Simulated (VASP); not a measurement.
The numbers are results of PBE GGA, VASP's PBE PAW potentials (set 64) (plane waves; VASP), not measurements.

The input files of a VASP run:

INCAR:
```
SYSTEM  =  NiO
PREC  =  Accurate; ENCUT  =  400; LREAL  =  F
LASPH  =  T
EDIFF  =  1E-6; NELM  =  100; ALGO  =  Normal
LMAXMIX  =  4
ISMEAR  =  -1; SIGMA  =  0.02
GGA  =  PE
MAGMOM  =  2.0 -2.0 0.0 0.0
ISPIN  =  2
ISIF  =  2
LWAVE  =  F; LCHARG  =  F; LORBIT  =  11
```

File POSCAR:
```
NiO
1
    4.2694520000     2.1347260000     2.1347260000
    2.1347260000     4.2694520000     2.1347260000
    2.1347260000     2.1347260000     4.2694520000
Ni O
2 2
Direct
  0.0119220000  -0.0048780000  -0.0036800000
  0.4939590000   0.5097690000   0.4975990000
  0.2406360000   0.2386290000   0.2668800000
  0.7534830000   0.7564800000   0.7392010000
```

KPOINTS:
```
Automatic mesh
0
Gamma
9 9 9
0 0 0
```

POTCAR, in this order: Ni O (PBE.64 set). Program: vasp_std.

The resulting files:

**OUTCAR**
```
 ion  position               nearest neighbor table
   1  0.012  0.995  0.996-   3 2.11   4 2.11   4 2.11   4 2.15   3 2.17   3 2.20   2 2.99   2 3.00
                             2 3.01   2 3.03   2 3.04   2 3.05
   2  0.494  0.510  0.498-   3 2.08   3 2.12   4 2.12   4 2.15   4 2.16   3 2.17   1 2.99   1 3.00
                             1 3.01   1 3.03   1 3.04   1 3.05
   3  0.241  0.239  0.267-   2 2.08   1 2.11   2 2.12   1 2.17   2 2.17   1 2.20
   4  0.753  0.756  0.739-   1 2.11   1 2.11   2 2.12   2 2.15   1 2.15   2 2.16
  LATTYP: Found a trigonal (rhomboedric) cell.
 ALAT       =     5.2289894407
 COS(alpha) =     0.8333333333
 Subroutine PRICEL returns:
 Original cell was already a primitive cell.
 Subroutine GETGRP returns: Found  1 space group operations
The static configuration has the point symmetry C_1 .
The dynamic configuration has the point symmetry C_1 .
The overall configuration has the point symmetry C_1 .
 Subroutine INISYM returns: Found  1 space group operations
 Subroutine IBZKPT returns following result:
 Found    365 irreducible k-points:

 Following reciprocal coordinates:
            Coordinates               Weight
  0.000000  0.000000  0.000000      1.000000
  0.111111  0.000000  0.000000      2.000000
  0.000000  0.111111  0.000000      2.000000
 -0.000000 -0.000000  0.111111      2.000000
  0.222222  0.000000  0.000000      2.000000
  0.000000  0.222222  0.000000      2.000000
  0.000000  0.000000  0.222222      2.000000
  0.333333 -0.000000 -0.000000      2.000000
 -0.000000  0.333333 -0.000000      2.000000
 -0.000000 -0.000000  0.333333      2.000000
  0.444444  0.000000  0.000000      2.000000
  0.000000  0.444444  0.000000      2.000000
  0.000000  0.000000  0.444444      2.000000
  0.111111  0.111111  0.000000      2.000000
 -0.111111  0.000000 -0.111111      2.000000
  0.000000  0.111111  0.111111      2.000000
  0.222222  0.111111  0.000000      2.000000
 -0.222222  0.000000 -0.111111      2.000000
 -0.000000  0.222222  0.111111      2.000000
 -0.111111 -0.222222  0.000000      2.000000
  0.111111  0.000000  0.222222      2.000000
  0.000000 -0.111111 -0.222222      2.000000
  0.333333  0.111111  0.000000      2.000000
 -0.333333 -0.000000 -0.111111      2.000000
  0.000000  0.333333  0.111111      2.000000
 -0.111111 -0.333333  0.000000      2.000000
  0.111111  0.000000  0.333333      2.000000
  0.000000 -0.111111 -0.333333      2.000000
  0.444444  0.111111  0.000000      2.000000
 -0.444444  0.000000 -0.111111      2.000000
 -0.000000  0.444444  0.111111      2.000000
 -0.111111 -0.444444 -0.000000      2.000000
  0.111111  0.000000  0.444444      2.000000
 -0.000000 -0.111111 -0.444444      2.000000
 -0.444444  0.111111 -0.000000      2.000000
  0.444444  0.000000 -0.111111      2.000000
  0.000000 -0.444444  0.111111      2.000000
 -0.111111  0.444444  0.000000      2.000000
  0.111111  0.000000 -0.444444      2.000000
  0.000000 -0.111111  0.444444      2.000000
   k-points           NKPTS =    365   k-points in BZ     NKDIM =    365   number of bands    NBANDS=     20
   number of dos      NEDOS =    301   number of ions     NIONS =      4
   total plane-waves  NPLWV =  46656
   dimension x,y,z NGX =    36 NGY =   36 NGZ =   36
   dimension x,y,z NGXF=    72 NGYF=   72 NGZF=   72
   ions per type =               2   2
   PREC   = accura    normal or accurate (medium, high low for compatibility)
   ISTART =      0    job   : 0-new  1-cont  2-samecut
   ICHARG =      2    charge: 1-file 2-atom 10-const
   ISPIN  =      2    spin polarized calculation?
   LNONCOLLINEAR =      F non collinear calculations
   LSORBIT =      F    spin-orbit coupling
   INIWAV =      1    electr: 0-lowe 1-rand  2-diag
...
```

OSZICAR:
```
       N       E                     dE             d eps       ncg     rms          rms(c)
DAV:   1     0.231799780700E+03    0.23180E+03   -0.13414E+04 29808   0.171E+03
DAV:   2     0.745197437145E-01   -0.23173E+03   -0.21671E+03 30036   0.371E+02
DAV:   3    -0.269859887483E+02   -0.27061E+02   -0.25796E+02 34000   0.144E+02
DAV:   4    -0.278498433979E+02   -0.86385E+00   -0.85883E+00 32764   0.279E+01
DAV:   5    -0.278752255837E+02   -0.25382E-01   -0.25369E-01 35264   0.440E+00    0.195E+01
DAV:   6    -0.256832274436E+02    0.21920E+01   -0.54258E+01 44880   0.117E+02    0.248E+01
DAV:   7    -0.232265482387E+02    0.24567E+01   -0.93592E+00 38296   0.971E+01    0.880E+00
DAV:   8    -0.235316187034E+02   -0.30507E+00   -0.28413E+00 41308   0.237E+01    0.616E+00
DAV:   9    -0.234892962417E+02    0.42322E-01   -0.52131E-01 42888   0.309E+01    0.409E+00
DAV:  10    -0.234427270728E+02    0.46569E-01   -0.19744E-01 43752   0.187E+01    0.104E+00
DAV:  11    -0.234429850570E+02   -0.25798E-03   -0.34421E-02 39532   0.348E+00    0.366E-01
DAV:  12    -0.234424317817E+02    0.55328E-03   -0.96779E-03 44840   0.168E+00    0.971E-02
DAV:  13    -0.234425410650E+02   -0.10928E-03   -0.10947E-03 37208   0.494E-01    0.646E-02
DAV:  14    -0.234425272385E+02    0.13826E-04   -0.12110E-04 36972   0.142E-01    0.254E-02
DAV:  15    -0.234425293301E+02   -0.20916E-05   -0.22842E-05 43308   0.747E-02    0.141E-02
DAV:  16    -0.234425284164E+02    0.91367E-06   -0.50032E-06 29720   0.303E-02
   1 F= -.23442528E+02 E0= -.23442528E+02  d E =-.346437E-10  mag=     0.0000
```

**OUTCAR**
```
------------------------ aborting loop because EDIFF is reached ----------------------------------------
  FORCE on cell =-STRESS in cart. coord.  units (eV):
  Direction    XX          YY          ZZ          XY          YZ          ZX
  --------------------------------------------------------------------------------------
  Total       -3.6266197     -3.6309847     -3.6725441     -0.0343755     -0.0445818     -0.0449043
  in kB     -149.3228230   -149.5025463   -151.2137193     -1.4153816     -1.8356170     -1.8488924
  external PRESSURE =    -150.0130295 kB  Pullay stress =       0.0000000 kB
  volume of cell :       38.91
      direct lattice vectors                 reciprocal lattice vectors
     4.269452000  2.134726000  2.134726000     0.351333145 -0.117111048 -0.117111048
     2.134726000  4.269452000  2.134726000    -0.117111048  0.351333145 -0.117111048
     2.134726000  2.134726000  4.269452000    -0.117111048 -0.117111048  0.351333145
 POSITION                                       TOTAL-FORCE (eV/Angst)
 -----------------------------------------------------------------------------------
      4.30208      6.40095      6.40350        -0.200650     -0.014573     -0.005551
      4.25939      4.29314      4.26716         0.070633     -0.146465      0.056297
      2.10651      2.10222      2.16253         0.123490      0.182098     -0.075668
      6.40983      6.41623      6.37934         0.006527     -0.021060      0.024921
 -----------------------------------------------------------------------------------
    total drift:                               -0.000782     -0.000607     -0.000720
  FREE ENERGIE OF THE ION-ELECTRON SYSTEM (eV)
  ---------------------------------------------------
  free  energy   TOTEN  =       -23.4425284164 eV

  energy  without entropy=      -23.4425284164  energy(sigma->0) =      -23.44252842

 total charge

# of ion       s       p       d       tot
------------------------------------------
    1        0.309   0.352   8.219   8.879
    2        0.312   0.359   8.219   8.890
    3        1.588   3.390   0.000   4.978
    4        1.587   3.393   0.000   4.980
--------------------------------------------------
tot          3.796   7.493  16.437  27.726

 magnetization (x)

# of ion       s       p       d       tot
------------------------------------------
    1       -0.008  -0.011   1.399   1.379
    2        0.008   0.011  -1.396  -1.377
    3       -0.001  -0.011   0.000  -0.012
    4        0.000   0.011   0.000   0.012
--------------------------------------------------
tot         -0.001   0.001   0.002   0.002
```
(Selected blocks of OUTCAR.)

### OUTCAR
```
 val. band max:        6.4962614907   @ k =   0.3333   0.3333   0.1111

 cond. band min:       7.2884473037   @ k =   0.2222   0.4444   0.2222


 Fermi energy:         6.9148833227

 spin component 1

 k-point     1 :       0.0000    0.0000    0.0000
  band No.  band energies     occupation
      1     -12.6513      1.00000
      2     -11.4370      1.00000
      3      -0.5025      1.00000
      4       1.8823      1.00000
      5       1.9204      1.00000
      6       4.3467      1.00000
      7       4.3539      1.00000
      8       4.3719      1.00000
      9       4.6904      1.00000
     10       4.7181      1.00000
     11       4.8152      1.00000
     12       4.9760      1.00000
     13       5.0330      1.00000
     14       5.8638      1.00000
     15       5.9348      1.00000
     16       6.1429      1.00000
     17       8.2052      0.00000
     18       8.4267      0.00000
     19       8.4535      0.00000
     20      12.5148      0.00000

 k-point     2 :       0.1111    0.0000    0.0000
  band No.  band energies     occupation
      1     -12.5378      1.00000
      2     -11.4182      1.00000
      3      -0.3003      1.00000
      4       1.8349      1.00000
      5       1.9315      1.00000
      6       3.2625      1.00000
      7       3.8751      1.00000
      8       3.9166      1.00000
      9       4.7306      1.00000
     10       4.9649      1.00000
     11       5.0148      1.00000
     12       5.1402      1.00000
     13       5.4917      1.00000
     14       5.9194      1.00000
     15       6.0205      1.00000
     16       6.1272      1.00000
     17       8.0109      0.00000
     18       8.3079      0.00000
     19       9.1505      0.00000
     20      13.2161      0.00000

 k-point     3 :       0.0000    0.1111    0.0000
  band No.  band energies     occupation
      1     -12.5379      1.00000
      2     -11.4182      1.00000
      3      -0.3006      1.00000
...
```

At this cut-off the stress carries a Pulay error, which pulls relaxed volumes low.

The structure is a typed NiO crystal. The cell was not relaxed at this level, atoms are displaced from their ideal sites.
